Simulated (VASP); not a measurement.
Calculation: HSE06 screened hybrid, VASP's PBE PAW potentials (set 64) (plane waves; VASP 6.6.1).

The input files of a VASP run:

File KPOINTS:
```
Automatic mesh
0
Gamma
1 1 1
0 0 0
```

**INCAR**
```
SYSTEM = GaZn35O36
PREC = Normal
ENCUT = 400
EDIFF = 1E-5
NELM = 50
ALGO = Normal
LREAL = Auto
LASPH = .TRUE.
ISMEAR = 0
SIGMA = 0.05
GGA = PE
LMAXMIX = 4
LWAVE = .FALSE.
LCHARG = .FALSE.
NELMIN = 4
ISYM = 0
NELECT = 641.0
ISPIN = 2
NUPDOWN = 1
MAGMOM = 72*0.0139
LORBIT = 10
HFSCREEN = 0.2
AEXX = 0.25
LHFCALC = .TRUE.
PRECFOCK = Fast
ISIF = 0
```

POSCAR:
```
GaZn35O36
1
    4.9323206973    -8.5430314063     0.0000000000
    4.9323206973     8.5430314063     0.0000000000
    0.0000000000     0.0000000000    10.5847754337
Zn O Ga
35 36 1
Direct
  0.2220276450   0.1107069669   0.2504250674
  0.1109193323   0.2218341828   0.0003915848
  0.2219209736   0.1104258142   0.7517507233
  0.1096431975   0.2197387223   0.5008507237
  0.2215811986   0.4441515109   0.2482751799
  0.1108808813   0.5557814356   0.0003849018
  0.2192896008   0.4430538783   0.7518154625
  0.1095190561   0.5566048956   0.5008722249
  0.2220795070   0.7779760406   0.2504405400
  0.1111097083   0.8888752456   0.0005595826
  0.2219936221   0.7781903477   0.7517849395
  0.1110692344   0.8887085058   0.5006205439
  0.5559870015   0.1113006420   0.2503039358
  0.4443510266   0.2219206126   0.0005881534
  0.5559285896   0.1113345990   0.7515596674
  0.4432797474   0.2198115920   0.5009047108
  0.5556848311   0.4442062635   0.2488188210
  0.4446298665   0.5557163741   0.0007563463
  0.5570191641   0.4430014478   0.7516792803
  0.5557397753   0.7780992350   0.2490673298
  0.4443718492   0.8890461568   0.0007966733
  0.5571270648   0.7808169338   0.7516689395
  0.4433906473   0.8899599808   0.5010076296
  0.8886639103   0.1112640240   0.2502681306
  0.7777799115   0.2222503674   0.0006752903
  0.8888562105   0.1114368923   0.7515304695
  0.7777462467   0.2221685678   0.5009774654
  0.8886498178   0.4440803628   0.2502605549
  0.7780822506   0.5556737298   0.0006420383
  0.8887711892   0.4441583820   0.7514389404
  0.7794746934   0.5564785293   0.5009280966
  0.8892767046   0.7779453858   0.2504518101
  0.7780441548   0.8890370110   0.0007371892
  0.8895806215   0.7780863612   0.7518301119
  0.7797082839   0.8896827912   0.5010192143
  0.2220474601   0.1108355233   0.4399490699
  0.1112170476   0.2224131431   0.1908412489
  0.2224015399   0.1112992310   0.9403570289
  0.1114806262   0.2223285191   0.6897427208
  0.2286328955   0.4477999324   0.4417552545
  0.1111547137   0.5554763555   0.1908380145
  0.2230801368   0.4448915085   0.9395900179
  0.1113707696   0.5558744929   0.6897224067
  0.2222459835   0.7777873721   0.4399336325
  0.1110897925   0.8888578599   0.1905775886
  0.2224606121   0.7777879537   0.9403889112
  0.1111217533   0.8888845687   0.6896010987
  0.5556797923   0.1110349092   0.4398968847
  0.4446396645   0.2225632063   0.1910191218
  0.5554726193   0.1110168654   0.9402993448
  0.4441969257   0.2222396162   0.6897546397
  0.5513271597   0.4476994238   0.4421491773
  0.4444400918   0.5556076413   0.1908185300
  0.5552077506   0.4448219848   0.9394730323
  0.4443666877   0.5555916750   0.6824211782
  0.5515193086   0.7699263811   0.4424644829
  0.4447054681   0.8886877503   0.1911871381
  0.5552204706   0.7770819898   0.9394798390
  0.4442369583   0.8887347967   0.6897904210
  0.8884633098   0.1108230760   0.4399026293
  0.7777697117   0.2222519701   0.1905980004
  0.8888690311   0.1110142388   0.9402810931
  0.7778147309   0.2222919161   0.6898808624
  0.8883643372   0.4442083442   0.4398822145
  0.7773072383   0.5553617314   0.1910349880
  0.8888621745   0.4445044428   0.9401665408
  0.7777811868   0.5558117847   0.6897445108
  0.8889201158   0.7776644290   0.4399376592
  0.7773234627   0.8885980533   0.1911560761
  0.8886519038   0.7776457902   0.9404589419
  0.7779510835   0.8887793357   0.6898424667
  0.4433999710   0.5548823990   0.4996329611
```

POTCAR, in this order: Zn O Ga (PBE.64 set). Program: vasp_gam. Read from the step before: WAVECAR.

Output of the run:

OUTCAR:
```
 ion  position               nearest neighbor table
   1  0.222  0.111  0.250-  45 2.00  37 2.00  49 2.00  36 2.01
   2  0.111  0.222  0.000-  38 2.00  62 2.00  42 2.01  37 2.02
   3  0.222  0.110  0.752-  38 2.00  47 2.00  51 2.01  39 2.01
   4  0.110  0.220  0.501-  60 2.00  36 2.00  39 2.00  40 2.05
   5  0.222  0.444  0.248-  37 1.99  41 1.99  53 2.00  40 2.05
   6  0.111  0.556  0.000-  46 2.00  66 2.00  42 2.01  41 2.02
   7  0.219  0.443  0.752-  42 1.99  39 2.00  43 2.00  55 2.06
   8  0.110  0.557  0.501-  64 2.00  44 2.00  43 2.00  40 2.05
   9  0.222  0.778  0.250-  45 2.00  57 2.00  41 2.00  44 2.01
  10  0.111  0.889  0.001-  70 2.00  38 2.00  46 2.00  45 2.01
  11  0.222  0.778  0.752-  46 2.00  47 2.00  59 2.01  43 2.01
  12  0.111  0.889  0.501-  47 2.00  44 2.00  36 2.00  68 2.00
  13  0.556  0.111  0.250-  61 2.00  57 2.00  49 2.00  48 2.01
  14  0.444  0.222  0.001-  38 2.00  50 2.00  54 2.01  49 2.02
  15  0.556  0.111  0.752-  50 2.00  63 2.00  59 2.01  51 2.01
  16  0.443  0.220  0.501-  48 2.00  36 2.00  51 2.00  52 2.04
  17  0.556  0.444  0.249-  65 1.99  49 1.99  53 2.00  52 2.05
  18  0.445  0.556  0.001-  58 2.00  54 2.00  42 2.00  53 2.01
  19  0.557  0.443  0.752-  54 1.99  51 2.00  67 2.00  55 2.06
  20  0.556  0.778  0.249-  69 1.99  57 1.99  53 2.00  56 2.05
  21  0.444  0.889  0.001-  46 2.00  50 2.00  58 2.01  57 2.02
  22  0.557  0.781  0.752-  58 1.99  71 2.00  59 2.00  55 2.06
  23  0.443  0.890  0.501-  48 2.00  44 2.00  59 2.00  56 2.05
  24  0.889  0.111  0.250-  61 2.00  69 2.00  37 2.00  60 2.01
  25  0.778  0.222  0.001-  50 2.00  66 2.00  62 2.00  61 2.01
  26  0.889  0.111  0.752-  62 2.00  63 2.00  71 2.01  39 2.01
  27  0.778  0.222  0.501-  63 2.00  64 2.00  60 2.00  48 2.00
  28  0.889  0.444  0.250-  61 2.00  41 2.00  65 2.00  64 2.01
  29  0.778  0.556  0.001-  70 2.00  66 2.00  54 2.01  65 2.02
  30  0.889  0.444  0.751-  66 2.00  63 2.00  43 2.01  67 2.01
  31  0.779  0.556  0.501-  68 2.00  64 2.00  67 2.00  52 2.05
  32  0.889  0.778  0.250-  45 2.00  69 2.00  65 2.00  68 2.01
  33  0.778  0.889  0.001-  70 2.00  62 2.00  58 2.01  69 2.02
  34  0.890  0.778  0.752-  70 2.00  47 2.00  67 2.01  71 2.01
  35  0.780  0.890  0.501-  60 2.00  68 2.00  71 2.00  56 2.05
  36  0.222  0.111  0.440-  16 2.00   4 2.00  12 2.00   1 2.01
  37  0.111  0.222  0.191-   5 1.99  24 2.00   1 2.00   2 2.02
  38  0.222  0.111  0.940-   3 2.00   2 2.00  14 2.00  10 2.00
  39  0.111  0.222  0.690-   7 2.00   4 2.00   3 2.01  26 2.01
  40  0.229  0.448  0.442-  72 1.93   8 2.05   4 2.05   5 2.05
  41  0.111  0.555  0.191-   5 1.99  28 2.00   9 2.00   6 2.02
  42  0.223  0.445  0.940-   7 1.99  18 2.00   2 2.01   6 2.01
  43  0.111  0.556  0.690-   7 2.00   8 2.00  11 2.01  30 2.01
  44  0.222  0.778  0.440-   8 2.00  23 2.00  12 2.00   9 2.01
  45  0.111  0.889  0.191-  32 2.00   1 2.00   9 2.00  10 2.01
  46  0.222  0.778  0.940-  11 2.00   6 2.00  21 2.00  10 2.00
  47  0.111  0.889  0.690-  12 2.00   3 2.00  34 2.00  11 2.00
  48  0.556  0.111  0.440-  23 2.00  16 2.00  27 2.00  13 2.01
  49  0.445  0.223  0.191-  17 1.99  13 2.00   1 2.00  14 2.02
  50  0.555  0.111  0.940-  15 2.00  14 2.00  21 2.00  25 2.00
  51  0.444  0.222  0.690-  19 2.00  16 2.00   3 2.01  15 2.01
  52  0.551  0.448  0.442-  72 1.94  16 2.04  31 2.05  17 2.05
  53  0.444  0.556  0.191-  20 2.00   5 2.00  17 2.00  18 2.01
  54  0.555  0.445  0.939-  19 1.99  18 2.00  29 2.01  14 2.01
  55  0.444  0.556  0.682-  72 1.93   7 2.06  22 2.06  19 2.06
  56  0.552  0.770  0.442-  72 1.93  23 2.05  35 2.05  20 2.05
  57  0.445  0.889  0.191-  20 1.99  13 2.00   9 2.00  21 2.02
  58  0.555  0.777  0.939-  22 1.99  18 2.00  33 2.01  21 2.01
  59  0.444  0.889  0.690-  22 2.00  23 2.00  11 2.01  15 2.01
  60  0.888  0.111  0.440-   4 2.00  35 2.00  27 2.00  24 2.01
  61  0.778  0.222  0.191-  13 2.00  28 2.00  24 2.00  25 2.01
  62  0.889  0.111  0.940-  26 2.00   2 2.00  33 2.00  25 2.00
  63  0.778  0.222  0.690-  27 2.00  30 2.00  26 2.00  15 2.00
  64  0.888  0.444  0.440-   8 2.00  31 2.00  27 2.00  28 2.01
  65  0.777  0.555  0.191-  17 1.99  28 2.00  32 2.00  29 2.02
  66  0.889  0.445  0.940-  30 2.00   6 2.00  29 2.00  25 2.00
  67  0.778  0.556  0.690-  19 2.00  31 2.00  34 2.01  30 2.01
  68  0.889  0.778  0.440-  31 2.00  35 2.00  12 2.00  32 2.01
  69  0.777  0.889  0.191-  20 1.99  24 2.00  32 2.00  33 2.02
  70  0.889  0.778  0.940-  34 2.00  29 2.00  33 2.00  10 2.00
  71  0.778  0.889  0.690-  22 2.00  35 2.00  34 2.01  26 2.01
  72  0.443  0.555  0.500-  56 1.93  40 1.93  55 1.93  52 1.94
 Subroutine IBZKPT returns following result:
 Found      1 irreducible k-points:
...
```

### OSZICAR
```
       N       E                     dE             d eps       ncg     rms          rms(c)
DAV:   1    -0.406274417568E+03   -0.40627E+03   -0.23359E+01  1899   0.431E+01    0.102E+01
DAV:   2    -0.406131537327E+03    0.14288E+00   -0.11624E+01  1845   0.142E+01    0.359E+00
DAV:   3    -0.406164132546E+03   -0.32595E-01   -0.91664E-01  1980   0.418E+00    0.206E+00
DAV:   4    -0.406167553166E+03   -0.34206E-02   -0.15242E-01  1764   0.948E-01    0.116E+00
DAV:   5    -0.406162587244E+03    0.49659E-02   -0.51342E-03  2034   0.413E-01    0.688E-01
DAV:   6    -0.406160543317E+03    0.20439E-02   -0.15712E-03  2007   0.147E-01    0.407E-01
DAV:   7    -0.406159999327E+03    0.54399E-03   -0.96280E-04  1809   0.724E-02    0.244E-01
DAV:   8    -0.406159795970E+03    0.20336E-03   -0.11574E-04  1539   0.325E-02    0.141E-01
DAV:   9    -0.406159722994E+03    0.72976E-04   -0.65183E-05  1701   0.218E-02    0.826E-02
DAV:  10    -0.406159694150E+03    0.28844E-04   -0.10100E-05   972   0.170E-02    0.492E-02
DAV:  11    -0.406159682303E+03    0.11847E-04   -0.11979E-05   882   0.111E-02    0.295E-02
DAV:  12    -0.406159676904E+03    0.53987E-05   -0.42955E-06   873   0.131E-02
   1 F= -.40615968E+03 E0= -.40615968E+03  d E =-.150231E-10  mag=     1.0000
```

File OUTCAR:
```
------------------------ aborting loop because EDIFF is reached ----------------------------------------
  volume of cell :      892.02
      direct lattice vectors                 reciprocal lattice vectors
     4.932320697 -8.543031406  0.000000000     0.101372159 -0.058527234  0.000000000
     4.932320697  8.543031406  0.000000000     0.101372159  0.058527234  0.000000000
     0.000000000  0.000000000 10.584775434     0.000000000  0.000000000  0.094475316
  FREE ENERGIE OF THE ION-ELECTRON SYSTEM (eV)
  ---------------------------------------------------
  free  energy   TOTEN  =      -406.1596769042 eV

  energy  without entropy=     -406.1596769042  energy(sigma->0) =     -406.15967690

  exchange ACFDT corr.  =         0.00000000  see jH, gK, PRB 81, 115126

 total charge

# of ion       s       p       d       tot
------------------------------------------
    1        0.425   0.451   9.924  10.800
    2        0.432   0.445   9.920  10.797
    3        0.425   0.449   9.923  10.796
    4        0.432   0.442   9.918  10.793
    5        0.424   0.448   9.922  10.794
    6        0.432   0.445   9.920  10.797
    7        0.424   0.444   9.920  10.788
    8        0.433   0.443   9.918  10.794
    9        0.425   0.452   9.924  10.800
   10        0.433   0.446   9.921  10.800
   11        0.425   0.449   9.923  10.796
   12        0.431   0.453   9.923  10.806
   13        0.425   0.452   9.924  10.801
   14        0.432   0.445   9.920  10.797
   15        0.424   0.448   9.922  10.794
   16        0.433   0.443   9.919  10.794
   17        0.424   0.448   9.922  10.794
   18        0.432   0.451   9.923  10.806
   19        0.424   0.444   9.920  10.788
   20        0.424   0.448   9.922  10.794
   21        0.432   0.445   9.920  10.797
   22        0.424   0.443   9.920  10.787
   23        0.433   0.443   9.919  10.794
   24        0.425   0.452   9.924  10.800
   25        0.433   0.447   9.921  10.801
   26        0.424   0.448   9.922  10.794
   27        0.428   0.450   9.923  10.801
   28        0.425   0.452   9.924  10.801
   29        0.432   0.445   9.920  10.797
   30        0.425   0.448   9.922  10.795
   31        0.433   0.442   9.918  10.793
   32        0.425   0.452   9.924  10.801
   33        0.432   0.445   9.920  10.797
   34        0.425   0.449   9.923  10.796
   35        0.432   0.442   9.918  10.793
   36        1.585   3.489   0.000   5.075
   37        1.582   3.495   0.000   5.076
   38        1.588   3.486   0.000   5.074
   39        1.582   3.494   0.000   5.076
   40        1.600   3.470   0.000   5.070
   41        1.582   3.495   0.000   5.077
   42        1.587   3.485   0.000   5.072
   43        1.582   3.494   0.000   5.076
   44        1.585   3.490   0.000   5.075
   45        1.582   3.495   0.000   5.077
   46        1.588   3.486   0.000   5.074
   47        1.581   3.495   0.000   5.076
   48        1.587   3.486   0.000   5.073
   49        1.582   3.495   0.000   5.076
   50        1.588   3.486   0.000   5.073
   51        1.582   3.495   0.000   5.076
   52        1.600   3.470   0.000   5.070
   53        1.581   3.498   0.000   5.079
   54        1.587   3.485   0.000   5.072
   55        1.588   3.484   0.000   5.072
   56        1.600   3.470   0.000   5.070
   57        1.582   3.495   0.000   5.077
   58        1.587   3.486   0.000   5.072
   59        1.582   3.495   0.000   5.076
   60        1.587   3.486   0.000   5.073
   61        1.582   3.496   0.000   5.078
   62        1.588   3.486   0.000   5.073
   63        1.581   3.495   0.000   5.076
   64        1.587   3.486   0.000   5.073
   65        1.582   3.495   0.000   5.077
   66        1.588   3.486   0.000   5.073
   67        1.582   3.495   0.000   5.076
   68        1.585   3.489   0.000   5.075
   69        1.582   3.495   0.000   5.077
   70        1.588   3.486   0.000   5.074
   71        1.582   3.495   0.000   5.076
   72        1.012   1.217   0.406   2.635
--------------------------------------------------
tot         73.072 142.474 347.650 563.197

 magnetization (x)

# of ion       s       p       d       tot
------------------------------------------
    1       -0.000   0.000  -0.000  -0.000
    2        0.011   0.001  -0.000   0.012
    3       -0.000  -0.000  -0.000  -0.000
    4        0.011   0.003  -0.000   0.014
    5       -0.001   0.001  -0.000  -0.000
    6        0.011   0.001  -0.000   0.012
    7       -0.001   0.000  -0.000  -0.001
    8        0.011   0.003  -0.000   0.014
    9       -0.000   0.000  -0.000  -0.000
   10        0.013   0.001  -0.001   0.013
   11       -0.000  -0.000  -0.000  -0.000
   12        0.006   0.002  -0.000   0.008
   13       -0.001   0.000  -0.000  -0.001
...
```
(Selected blocks of OUTCAR.)

OUTCAR:
```
 val. band max:        4.1067909227   @ k =   0.0000   0.0000   0.0000

 cond. band min:       4.5460494051   @ k =   0.0000   0.0000   0.0000


 Fermi energy:         4.3372848466

 spin component 1

 k-point     1 :       0.0000    0.0000    0.0000
  band No.  band energies     occupation
      1     -19.8766      1.00000
      2     -19.4260      1.00000
      3     -19.3357      1.00000
      4     -19.3348      1.00000
      5     -19.3221      1.00000
      6     -19.1984      1.00000
      7     -19.1028      1.00000
      8     -19.1018      1.00000
      9     -19.0954      1.00000
     10     -19.0852      1.00000
     11     -19.0131      1.00000
     12     -19.0123      1.00000
     13     -18.9785      1.00000
     14     -18.9049      1.00000
     15     -18.9038      1.00000
     16     -18.9018      1.00000
     17     -18.9012      1.00000
     18     -18.8883      1.00000
     19     -18.8876      1.00000
     20     -18.8862      1.00000
     21     -18.8817      1.00000
     22     -18.8690      1.00000
     23     -18.8350      1.00000
     24     -18.8340      1.00000
     25     -18.7959      1.00000
     26     -18.7540      1.00000
     27     -18.7363      1.00000
     28     -18.7346      1.00000
     29     -18.7266      1.00000
     30     -18.7258      1.00000
     31     -18.7191      1.00000
     32     -18.6956      1.00000
     33     -18.6949      1.00000
     34     -18.6872      1.00000
     35     -18.6860      1.00000
     36     -18.6793      1.00000
     37      -7.4904      1.00000
     38      -7.0429      1.00000
     39      -7.0088      1.00000
     40      -7.0086      1.00000
     41      -6.9857      1.00000
     42      -6.9854      1.00000
     43      -6.9781      1.00000
     44      -6.9773      1.00000
     45      -6.9697      1.00000
     46      -6.9531      1.00000
     47      -6.9516      1.00000
     48      -6.9443      1.00000
     49      -6.9439      1.00000
...
```

The cell is charged, with a uniform compensating background. The supercell is sampled at Γ alone, which is coarse: total energies, pressure and levels can be off, energies of defects by several tenths of an eV.

The cell is a supercell with a defect, built from ZnO (wurtzite): Ga_Zn, charge -2. Ga on a Zn site is a donor, so the three electrons beyond its closed-shell +1 state fill conduction-band states spread over the cell: this isn't a localised charge state of the defect. The "val. band max" printed above is the highest of these filled conduction levels, and its distance to the "cond. band min" isn't the band gap of ZnO. The cell's shape comes from a PBE relaxation.
